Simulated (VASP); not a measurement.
# LaSb (Fm-3m) in VASP: relaxation of cell and atoms with r2SCAN

Aim: the relaxation of cell and atoms of LaSb with r2SCAN.

Everything below comes from runs of VASP 6.6.1. Logs are shortened: lines on timing, memory, paths and dates and some standing lists are left out, and cuts for length are marked.

## 1. The cell of the first run

It takes space group Fm-3m (No. 225, cubic). The conventional cell has a = 6.530 Å, b = 6.530 Å, c = 6.530 Å, α = 90.00°, β = 90.00°, γ = 90.00°. La (site symmetry m-3m) has 6 Sb at 3.27 Å within 4.3 Å. Sb (site symmetry m-3m) has 6 La at 3.27 Å within 4.3 Å.

## 2. Relaxation of cell and atoms, r2SCAN

File POSCAR:

```
LaSb
1.0
    0.0000000000      3.2650000000      3.2650000000
    3.2650000000      0.0000000000      3.2650000000
    3.2650000000      3.2650000000      0.0000000000
La Sb
1 1
Direct
    0.0000000000      0.0000000000      0.0000000000
    0.5000000000      0.5000000000      0.5000000000
```

File INCAR.step1:

```
PREC     = Accurate       # precision mode
ENCUT    = 550            # plane-wave cutoff, eV
ISMEAR   = 1              # smearing method
SIGMA    = 0.05           # smearing width, eV
LREAL    = F              # projectors in reciprocal space
LASPH    = T              # aspherical terms in the spheres
NELM     = 200            # most SCF steps
GGA      = PE             # functional
ALGO     = Normal         # electronic algorithm
EDIFF    = 1E-5           # SCF threshold, eV
LWAVE    = T              # write WAVECAR
LCHARG   = F              # write CHGCAR
GGA_COMPAT= F            
IBRION   = 2              # ionic algorithm
ISIF     = 3              # what is computed and relaxed
EDIFFG   = -0.005         # ionic threshold
NELMIN   = 4            
NSW      = 100            # ionic steps
LMAXMIX  = 6              # l up to which the mixer works
```

File INCAR.step2:

```
PREC     = Accurate       # precision mode
ENCUT    = 550            # plane-wave cutoff, eV
EDIFF    = 1E-7           # SCF threshold, eV
ISMEAR   = 1              # smearing method
SIGMA    = 0.05           # smearing width, eV
LREAL    = F              # projectors in reciprocal space
LASPH    = T              # aspherical terms in the spheres
NELM     = 200            # most SCF steps
ALGO     = Normal         # electronic algorithm
ISIF     = 3              # what is computed and relaxed
LWAVE    = F              # write WAVECAR
LCHARG   = F              # write CHGCAR
METAGGA  = R2SCAN         # meta-GGA
LMIXTAU  = T            
IBRION   = 2              # ionic algorithm
NSW      = 80             # ionic steps
EDIFFG   = -0.03          # ionic threshold
ISTART   = 1            
GGA_COMPAT= F            
NELMIN   = 4            
LMAXMIX  = 6              # l up to which the mixer works
```

File KPOINTS:

```
regular mesh
0
Gamma
  7 7 7
```

Potentials or basis: VASP PAW PBE potentials, release 64 (La, Sb).

Run with:

```sh
$ cat potpaw_PBE.64/La/POTCAR potpaw_PBE.64/Sb/POTCAR > POTCAR
$ cp INCAR.step1 INCAR
$ mpirun -np 1 vasp_std > vasp.out
$ cp INCAR.step2 INCAR
$ mpirun -np 1 vasp_std > vasp.out
```

OUTCAR:

```text
PREC = Accurate
   ENCUT = 550
   EDIFF = 1E-7
   ISMEAR = 1
   LREAL = F
   LASPH = T
   NELM = 200
   ISIF = 3
   METAGGA = R2SCAN
   IBRION = 2
   NSW = 80
   EDIFFG = -0.03
   ISTART = 1
   NELMIN = 4

 ion  position               nearest neighbor table
   1  0.000  0.000  0.000-   2 3.27   2 3.27   2 3.27   2 3.27   2 3.27   2 3.27
   2  0.500  0.500  0.500-   1 3.27   1 3.27   1 3.27   1 3.27   1 3.27   1 3.27

  LATTYP: Found a face centered cubic cell.
 ALAT       =     6.5300000000

  Lattice vectors:

 A1 = (   0.0000000000,   3.2650000000,   3.2650000000)
 A2 = (   3.2650000000,   0.0000000000,   3.2650000000)
 A3 = (   3.2650000000,   3.2650000000,   0.0000000000)

Analysis of symmetry for initial positions (statically):
=====================================================================
 Subroutine PRICEL returns:
 Original cell was already a primitive cell.

 Routine SETGRP: Setting up the symmetry group for a
 face centered cubic supercell.

 Subroutine GETGRP returns: Found 48 space group operations
 (whereof 48 operations were pure point group operations)
 out of a pool of 48 trial point group operations.

The static configuration has the point symmetry O_h .

Analysis of symmetry for dynamics (positions and initial velocities):
=====================================================================
 Subroutine PRICEL returns:
 Original cell was already a primitive cell.

 Routine SETGRP: Setting up the symmetry group for a
 face centered cubic supercell.

 Subroutine GETGRP returns: Found 48 space group operations
 (whereof 48 operations were pure point group operations)
 out of a pool of 48 trial point group operations.

The dynamic configuration has the point symmetry O_h .

 Subroutine INISYM returns: Found 48 space group operations
 (whereof 48 operations are pure point group operations),
 and found     1 'primitive' translations

----------------------------------------------------------------------------------------

                                     Primitive cell

  volume of cell :      69.6113

  direct lattice vectors                    reciprocal lattice vectors
     0.000000000  3.265000000  3.265000000    -0.153139357  0.153139357  0.153139357
     3.265000000  0.000000000  3.265000000     0.153139357 -0.153139357  0.153139357
     3.265000000  3.265000000  0.000000000     0.153139357  0.153139357 -0.153139357

  length of vectors
     4.617407281  4.617407281  4.617407281     0.265245147  0.265245147  0.265245147

  position of ions in fractional coordinates (direct lattice)
     0.000000000  0.000000000  0.000000000
     0.500000000  0.500000000  0.500000000

  ion indices of the primitive-cell ions
   primitive index   ion index
                 1           1
                 2           2

----------------------------------------------------------------------------------------

 KPOINTS: regular mesh

Automatic generation of k-mesh.
 Grid dimensions read from file:
 generate k-points for:    7    7    7

 Generating k-lattice:

  Cartesian coordinates                     Fractional coordinates (reciprocal lattice)
    -0.021877051  0.021877051  0.021877051     0.142857143  0.000000000  0.000000000
     0.021877051 -0.021877051  0.021877051     0.000000000  0.142857143  0.000000000
     0.021877051  0.021877051 -0.021877051     0.000000000  0.000000000  0.142857143

  Length of vectors
     0.037892164  0.037892164  0.037892164

  Shift w.r.t. Gamma in fractional coordinates (k-lattice)
     0.000000000  0.000000000  0.000000000

 Subroutine IBZKPT returns following result:
 ===========================================

 Found     20 irreducible k-points:

 Following reciprocal coordinates:
            Coordinates               Weight
  0.000000  0.000000  0.000000      1.000000
  0.142857  0.000000  0.000000      8.000000
  0.285714  0.000000  0.000000      8.000000
  0.428571  0.000000  0.000000      8.000000
  0.142857  0.142857  0.000000      6.000000
  0.285714  0.142857  0.000000     24.000000
[... 12 lines left out ...]
 -0.428571  0.428571  0.142857     24.000000
 -0.285714  0.428571  0.142857     24.000000
   k-points           NKPTS =     20   k-points in BZ     NKDIM =     20   number of bands    NBANDS=     12
   number of dos      NEDOS =    301   number of ions     NIONS =      2
   total plane-waves  NPLWV =  46656
   dimension x,y,z NGX =    36 NGY =   36 NGZ =   36
   dimension x,y,z NGXF=    72 NGYF=   72 NGZF=   72
   ions per type =               1   1
   NGX,Y,Z   is equivalent  to a cutoff of  12.96, 12.96, 12.96 a.u.
   NGXF,Y,Z  is equivalent  to a cutoff of  25.92, 25.92, 25.92 a.u.
 SYSTEM =  unknown system
   PREC   = accura    normal or accurate (medium, high low for compatibility)
   ISTART =      1    job   : 0-new  1-cont  2-samecut
   ICHARG =      0    charge: 1-file 2-atom 10-const
   ISPIN  =      1    spin polarized calculation?
   LNONCOLLINEAR =      F non collinear calculations
   LSORBIT =      F    spin-orbit coupling
   LASPH  =      T    aspherical Exc in radial PAW
   ENCUT  =  550.0 eV  40.42 Ry    6.36 a.u.   8.83  8.83  8.83*2*pi/ulx,y,z
   NELM   =    200;   NELMIN=  4; NELMDL=  0     # of ELM steps
   EDIFF  = 0.1E-06   stopping-criterion for ELM
   LREAL  =      F    real-space projection
   EDIFFG = -.3E-01   stopping-criterion for IOM
   NSW    =     80    number of steps for IOM
   IBRION =      2    ionic relax: 0-MD 1-quasi-New 2-CG
   NFREE  =      1    steps in history (QN), initial steepest desc. (CG)
   ISIF   =      3    stress and relaxation
   ISYM   =      2    0-nonsym 1-usesym 2-fastsym
   POTIM  = 0.5000    time-step for ionic-motion
   TEBEG  =    0.0;   TEEND  =   0.0 temperature during run
   PSTRESS=    0.0 pullay stress
   NELECT =      16.0000    total number of electrons
   NUPDOWN=      -1.0000    fix difference up-down
   EMIN   =  10.00;   EMAX   =-10.00  energy-range for DOS
   EFERMI =   0.00;   METHOD = LEGACY
   ISMEAR =     1;   SIGMA  =   0.05  broadening in eV -4-tet -1-fermi 0-gaus
   EFERMI_NEDOS =   21; number of points for ismear=-14 and -15
   IALGO  =     38    algorithm
   IMIX   =      4    mixing-type and parameters
     AMIX     =   0.40;   BMIX     =  1.00
     AMIX_MAG =   1.60;   BMIX_MAG =  1.00
  volume/ion in A,a.u.               =      34.81       234.88
  Fermi-wavevector in a.u.,A,eV,Ry     =   1.002817  1.895049 13.682586  1.005642
  Thomas-Fermi vector in A             =   2.135329
   LORBIT       =      0    0 simple, 1 ext, 2 COOP (PROOUT), +10 PAW based schemes
   METAGGA = R2SCAN    functional components
   LHFCALC =     F    Hartree Fock is set to
   AEXX    =    0.0000 exact exchange contribution
   IVDW    =     0    specifies the selected vdW correction
   LEPSILON=     F    determine dielectric tensor
   LRPA    =     F    only Hartree local field effects (RPA)
 conjugate gradient relaxation of ions
 non-spin polarized calculation
 Methfessel and Paxton  Order N= 1 SIGMA  =   0.05
  energy-cutoff  :      550.00
  volume of cell :       69.61
 maximum number of plane-waves:      2085
   NGX = 17   NGY = 17   NGZ = 17

--------------------------------------- Ionic step        1  -------------------------------------------

 number of electron      16.0000000 magnetization

 Free energy of the ion-electron system (eV)
  ---------------------------------------------------
  ext. energy  EPLUGINS =         0.00000000
  ---------------------------------------------------
  free energy    TOTEN  =       -58.50614626 eV

  energy without entropy =      -58.50589964  energy(sigma->0) =      -58.50606406

------------------------ aborting loop because EDIFF is reached ----------------------------------------

  FORCE on cell =-STRESS in cart. coord.  units (eV):
  Direction    XX          YY          ZZ          XY          YZ          ZX
  --------------------------------------------------------------------------------------
  -------------------------------------------------------------------------------------
  Total        0.3508490      0.3508490      0.3508490      0.0000000      0.0000000      0.0000000
  in kB        8.0751615      8.0751615      8.0751615      0.0000000      0.0000000      0.0000000
  external PRESSURE =       8.0751615 kB  Pullay stress =       0.0000000 kB

 VOLUME and BASIS-vectors are now :
 -----------------------------------------------------------------------------
  energy-cutoff  :      550.00
  volume of cell :       69.61
      direct lattice vectors                 reciprocal lattice vectors
     0.000000000  3.265000000  3.265000000    -0.153139357  0.153139357  0.153139357
     3.265000000  0.000000000  3.265000000     0.153139357 -0.153139357  0.153139357
     3.265000000  3.265000000  0.000000000     0.153139357  0.153139357 -0.153139357
[... 37 lines left out ...]
 POSITION                                       TOTAL-FORCE (eV/Angst)
 -----------------------------------------------------------------------------------
      3.29263      3.29263      0.00000         0.000000      0.000000      0.000000
      3.29263      3.29263      3.29263        -0.000000     -0.000000     -0.000000
 -----------------------------------------------------------------------------------
    total drift:                               -0.000000     -0.000000      0.000000

  FREE ENERGIE OF THE ION-ELECTRON SYSTEM (eV)
  ---------------------------------------------------
  free  energy   TOTEN  =       -58.5070322751 eV

  energy  without entropy=      -58.5068078822  energy(sigma->0) =      -58.50695748

--------------------------------------- Ionic step        3  -------------------------------------------

 number of electron      16.0000000 magnetization

 Free energy of the ion-electron system (eV)
  ---------------------------------------------------
  ext. energy  EPLUGINS =         0.00000000
  ---------------------------------------------------
  free energy    TOTEN  =       -58.50857978 eV

  energy without entropy =      -58.50833630  energy(sigma->0) =      -58.50849862

 E-fermi :   6.4277     XC(G=0):  -9.7226

 val. band max:        6.4276719568   @ k =   0.4286   0.4286   0.0000
 cond. band min:       6.5506329963   @ k =   0.0000   0.0000   0.0000
 fundamental gap:      0.1229610396
 Fermi energy:         6.4277130662

 k-point     1 :       0.0000    0.0000    0.0000
  band No.  band energies     occupation
      1     -27.4251      2.00000
      2     -10.6042      2.00000
      3     -10.6042      2.00000
      4     -10.6042      2.00000
      5      -2.8292      2.00000
      6       6.5506     -0.00278
      7       6.5506     -0.00278
      8       6.5506     -0.00278
      9       7.8843      0.00000
     10       7.8843      0.00000
     11       7.8843      0.00000
     12       8.4601      0.00000

 k-point     2 :       0.1429    0.0000    0.0000
  band No.  band energies     occupation
      1     -27.4220      2.00000
      2     -10.6647      2.00000
      3     -10.6062      2.00000
      4     -10.6062      2.00000
      5      -2.6221      2.00000
      6       5.6171      2.00000
      7       5.9499      2.00000
      8       5.9499      2.00000
      9       7.9830      0.00000
     10       8.1106      0.00000
     11       8.1106      0.00000
     12       8.7593      0.00000
[... 290 lines left out ...]
 POSITION                                       TOTAL-FORCE (eV/Angst)
 -----------------------------------------------------------------------------------
      0.00000      0.00000      0.00000        -0.000000     -0.000000     -0.000000
      3.28026      3.28026      3.28026         0.000000      0.000000      0.000000
 -----------------------------------------------------------------------------------
    total drift:                               -0.000000      0.000000      0.000000

  FREE ENERGIE OF THE ION-ELECTRON SYSTEM (eV)
  ---------------------------------------------------
  free  energy   TOTEN  =       -58.5085797839 eV

  energy  without entropy=      -58.5083362999  energy(sigma->0) =      -58.50849862

 reached required accuracy - stopping structural energy minimisation
```

Run time: 2.7 min. Hardware: 1 thread of Intel Xeon 6975P-C (Granite Rapids), shared host; peak memory 0.25 GiB.

Results:

* Free energy: -58.5086 eV
* Relaxed volume: 35.30 Å³/atom
* Relaxed cell: a = 4.639 Å, b = 4.639 Å, c = 4.639 Å, α = 60.00°, β = 60.00°, γ = 60.00°
* Space group after relaxing (to 0.1 Å): Fm-3m (No. 225)
* Energy gained by relaxing: 1.2 meV/atom
* Ionic steps: 3
* Pressure after relaxing: 0.0 GPa
* Band gap on the k mesh: zero (bands 8 and 9 overlap by 0.12 eV)

The path:
```csv
step,energy change (eV),largest force (eV/Å),pressure (GPa),volume (Å³)
1,0.0000,0.0000,0.81,69.61
2,-0.0009,0.0000,-0.61,71.39
3,-0.0024,0.0000,0.00,70.59
```

Final structure:
```xyz
2
Lattice="0.0000 3.2803 3.2803 3.2803 0.0000 3.2803 3.2803 3.2803 0.0000" Properties=species:S:1:pos:R:3 pbc="T T T"
La    0.0000    0.0000    0.0000
Sb    3.2803    3.2803    3.2803
```

Levels at points of the mesh, in eV from the Fermi level:
| k point | band 5 | band 6 | band 7 | band 8 | band 9 | band 10 | band 11 | band 12 |
| --- | --- | --- | --- | --- | --- | --- | --- | --- |
| (0.00, 0.00, 0.00) | -9.26 | 0.12 | 0.12 | 0.12 | 1.46 | 1.46 | 1.46 | 2.03 |

Caveat: the PAW data sets were made with another functional, which shifts forces and pressure a little; spin-orbit coupling is left out, which moves the levels of the heavy elements.
